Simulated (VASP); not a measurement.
Computed with vdW-DF2, VASP's PBE PAW potentials (set 64) (plane waves; VASP).

A VASP calculation is set up with these files.

POSCAR:
```
Pd
2.8853680
  0.0000000000   0.7071068331   0.7071068331
  0.7071068331   0.0000000000   0.7071068331
  0.7071068331   0.7071068331   0.0000000000
Pd
1
Cart
  0.0000000000   0.0000000000   0.0000000000
```

KPOINTS:
```
k-points along high-symmetry lines
15
Line-mode
Reciprocal
  0.000000   0.000000   0.000000 ! GAMMA
  0.500000   0.000000   0.500000 ! X

  0.500000   0.000000   0.500000 ! X
  0.625000   0.250000   0.625000 ! U

  0.375000   0.375000   0.750000 ! K
  0.000000   0.000000   0.000000 ! GAMMA

  0.000000   0.000000   0.000000 ! GAMMA
  0.500000   0.500000   0.500000 ! L

  0.500000   0.500000   0.500000 ! L
  0.500000   0.250000   0.750000 ! W

  0.500000   0.250000   0.750000 ! W
  0.500000   0.000000   0.500000 ! X
```

INCAR:
```
SYSTEM = Pd
PREC = Accurate
ENCUT = 520
EDIFF = 1E-7
NELM = 100
ALGO = Normal
LREAL = .FALSE.
LASPH = .TRUE.
ISMEAR = 0
SIGMA = 0.05
GGA = ML
ZAB_VDW = -1.8867
LUSE_VDW = .TRUE.
AGGAC = 0.0
LMAXMIX = 4
LWAVE = .FALSE.
LCHARG = .FALSE.
LORBIT = 11
ICHARG = 11
```

POTCAR, in this order: Pd (PBE.64 set). Program: vasp_std. Read from the step before: CHGCAR.

The resulting files:

OSZICAR:
```
       N       E                     dE             d eps       ncg     rms          rms(c)
DAV:   1     0.432406836223E+02    0.43241E+02   -0.51972E+03  1628   0.102E+03
DAV:   2    -0.163485224413E+01   -0.44876E+02   -0.43500E+02  1733   0.191E+02
DAV:   3    -0.197303147364E+01   -0.33818E+00   -0.33073E+00  1980   0.195E+01
DAV:   4    -0.197504366372E+01   -0.20122E-02   -0.20115E-02  1941   0.129E+00
DAV:   5    -0.197507645877E+01   -0.32795E-04   -0.32795E-04  1967   0.138E-01
DAV:   6    -0.197507705331E+01   -0.59454E-06   -0.59405E-06  2052   0.157E-02
DAV:   7    -0.197507706426E+01   -0.10946E-07   -0.10774E-07  1926   0.178E-03
   1 F= -.19750771E+01 E0= -.19726062E+01  d E =-.494168E-02
```

File OUTCAR:
```
 val. band max:        7.8900061647   @ k =   0.5536   0.1071   0.5536

 cond. band min:       7.9102413800   @ k =   0.5446   0.0893   0.5446



 k-point     1 :       0.0000    0.0000    0.0000
  band No.  band energies     occupation
      1       1.8304      2.00000
      2       5.4890      2.00000
      3       5.4890      2.00000
      4       5.4890      2.00000
      5       6.7304      2.00000
      6       6.7304      2.00000
      7      25.2028      0.00000
      8      28.9049      0.00000
      9      28.9049      0.00000

 k-point     2 :       0.0357    0.0000    0.0357
  band No.  band energies     occupation
      1       1.8856      2.00000
      2       5.4630      2.00000
      3       5.5117      2.00000
      4       5.5117      2.00000
      5       6.7035      2.00000
      6       6.7412      2.00000
      7      25.2474      0.00000
      8      28.7106      0.00000
      9      28.8286      0.00000

 k-point     3 :       0.0714    0.0000    0.0714
  band No.  band energies     occupation
      1       2.0494      2.00000
      2       5.3870      2.00000
      3       5.5795      2.00000
      4       5.5795      2.00000
      5       6.6259      2.00000
      6       6.7733      2.00000
      7      25.3774      0.00000
      8      28.2489      0.00000
      9      28.5767      0.00000

 k-point     4 :       0.1071    0.0000    0.1071
  band No.  band energies     occupation
      1       2.3149      2.00000
      2       5.2667      2.00000
      3       5.6911      2.00000
      4       5.6911      2.00000
      5       6.5083      2.00000
      6       6.8253      2.00000
      7      25.5810      0.00000
      8      27.7111      0.00000
      9      28.1057      0.00000

 k-point     5 :       0.1429    0.0000    0.1429
  band No.  band energies     occupation
      1       2.6680      2.00000
      2       5.1109      2.00000
      3       5.8446      2.00000
      4       5.8446      2.00000
...
```

The density is held fixed in this step, so its total energy and stress have no physical meaning. Pd is a metal here: the "val. band max" and "cond. band min" are only the highest filled and lowest empty levels at the sampled k-points, and the small difference between them is no band gap. The run is not spin-polarised, so a magnetic state of the expanded cell was not tried.

The compound is Pd in the fcc structure. It was relaxed first, which changed the volume by +15 %.
